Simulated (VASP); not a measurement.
These are PBEsol GGA, VASP's PBE PAW potentials (set 64) (plane waves; VASP) values and carry that method's errors.

VASP input:

File KPOINTS:
```
Automatic mesh
0
Gamma
9 9 9
0 0 0
```

### INCAR
```
SYSTEM = Mg2Sn
PREC = Accurate; ENCUT = 400; LREAL = .FALSE.
LASPH = .TRUE.
EDIFF = 1E-6; NELM = 100; ALGO = Normal
LMAXMIX = 4
ISMEAR = 1; SIGMA = 0.1
GGA = PS
IBRION = 2; NSW = 60; ISIF = 3
EDIFFG = -0.01
LWAVE = .FALSE.; LCHARG = .FALSE.
```

POSCAR:
```
Mg2Sn
1
    0.0000000000     3.3708709847     3.3708709847
    3.3708709847    -0.0000000000     3.3708709847
    3.3708709847     3.3708709847    -0.0000000000
Mg Sn
2 1
Direct
  0.2500000000   0.2500000000   0.2500000000
  0.7500000000   0.7500000000   0.7500000000
  0.0000000000   0.0000000000   0.0000000000
```

POTCAR, in this order: Mg Sn_d (PBE.64 set). Program: vasp_std.

The run wrote:

**OSZICAR**
```
       N       E                     dE             d eps       ncg     rms          rms(c)
DAV:   1     0.798328004966E+02    0.79833E+02   -0.75034E+03   918   0.120E+03
DAV:   2    -0.244047076814E+01   -0.82273E+02   -0.80351E+02   920   0.276E+02
DAV:   3    -0.851864464077E+01   -0.60782E+01   -0.60268E+01  1165   0.788E+01
DAV:   4    -0.866723682354E+01   -0.14859E+00   -0.14854E+00  1067   0.135E+01
DAV:   5    -0.867265142361E+01   -0.54146E-02   -0.54145E-02  1261   0.232E+00    0.333E+00
DAV:   6    -0.841011741890E+01    0.26253E+00   -0.26874E-01  1060   0.219E+00    0.184E+00
DAV:   7    -0.833120581131E+01    0.78912E-01   -0.23212E-01  1055   0.334E+00    0.429E-01
DAV:   8    -0.833094452178E+01    0.26129E-03   -0.14874E-02  1080   0.156E+00    0.163E-01
DAV:   9    -0.833090466681E+01    0.39855E-04   -0.15760E-03  1110   0.484E-01    0.431E-02
DAV:  10    -0.833084812495E+01    0.56542E-04   -0.16788E-04  1105   0.743E-02    0.172E-02
DAV:  11    -0.833084936325E+01   -0.12383E-05   -0.36408E-05  1066   0.583E-02    0.124E-02
DAV:  12    -0.833084900239E+01    0.36086E-06   -0.12617E-06   789   0.173E-02
   1 F= -.83308490E+01 E0= -.83308750E+01  d E =-.833085E+01
```

OUTCAR:
```
------------------------ aborting loop because EDIFF is reached ----------------------------------------
  FORCE on cell =-STRESS in cart. coord.  units (eV):
  Direction    XX          YY          ZZ          XY          YZ          ZX
  --------------------------------------------------------------------------------------
  Total        0.0107108      0.0107108      0.0107108     -0.0000000      0.0000000      0.0000000
  in kB        0.2240153      0.2240153      0.2240153     -0.0000000      0.0000000      0.0000000
  external PRESSURE =       0.2240153 kB  Pullay stress =       0.0000000 kB
  volume of cell :       76.60
      direct lattice vectors                 reciprocal lattice vectors
     0.000000000  3.370870985  3.370870985    -0.148329616  0.148329616  0.148329616
     3.370870985  0.000000000  3.370870985     0.148329616 -0.148329616  0.148329616
     3.370870985  3.370870985  0.000000000     0.148329616  0.148329616 -0.148329616
  FREE ENERGIE OF THE ION-ELECTRON SYSTEM (eV)
  ---------------------------------------------------
  free  energy   TOTEN  =        -8.3308490024 eV

  energy  without entropy=       -8.3309269597  energy(sigma->0) =       -8.33087499

 reached required accuracy - stopping structural energy minimisation
```
(Selected blocks of OUTCAR.)

The compound is Mg2Sn in the antifluorite structure. It was relaxed first. The start is the result of an earlier pass.
